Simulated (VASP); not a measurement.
```yaml
crystal:
  lattice:
    - [2.86865, 0.00000, 0.00000]
    - [0.00000, 4.05688, 0.00000]
    - [0.00000, 0.00000, 28.98594]
  atoms:
    - { symbol: Al, position: [0.50000, 0.00000, 0.28819] }
    - { symbol: Al, position: [0.50000, 0.50000, 0.36080] }
    - { symbol: Al, position: [0.50000, 0.00000, 0.42985] }
    - { symbol: Al, position: [0.50000, 0.50000, 0.50000] }
    - { symbol: Al, position: [0.50000, 0.00000, 0.57015] }
    - { symbol: Al, position: [0.50000, 0.50000, 0.63920] }
    - { symbol: Al, position: [0.50000, 0.00000, 0.71181] }
    - { symbol: Fe, position: [0.00000, 0.50000, 0.29191] }
    - { symbol: Fe, position: [0.00000, 0.00000, 0.35959] }
    - { symbol: Fe, position: [0.00000, 0.50000, 0.43010] }
    - { symbol: Fe, position: [0.00000, 0.00000, 0.50000] }
    - { symbol: Fe, position: [0.00000, 0.50000, 0.56990] }
    - { symbol: Fe, position: [0.00000, 0.00000, 0.64041] }
    - { symbol: Fe, position: [0.00000, 0.50000, 0.70809] }
```

Method: PBE GGA, VASP's PBE PAW potentials (set 64) (plane waves; VASP). Settings: PREC = Normal, 400 eV cut-off, 10×7×1 Γ-centred mesh, first-order Methfessel-Paxton smearing of 0.10 eV, potentials Al Fe.

Q: What does the run give for the energy per atom (σ→0), band gap (on the k-mesh) with the smallest direct gap where there is one?

A: 
```
Item                                                        Result
------------------------  ----------------------------------------
band gap (on the k-mesh)  none (metal, semimetal or under 0.01 eV)
energy per atom (σ→0)                               -6.063 eV/atom
```

The absolute energy has meaning only against runs of the same code, potentials and settings.

The cell is a thin slab with vacuum, built from FeAl (CsCl type): (110) face. The run is not spin-polarised, so no magnetic state was tried.
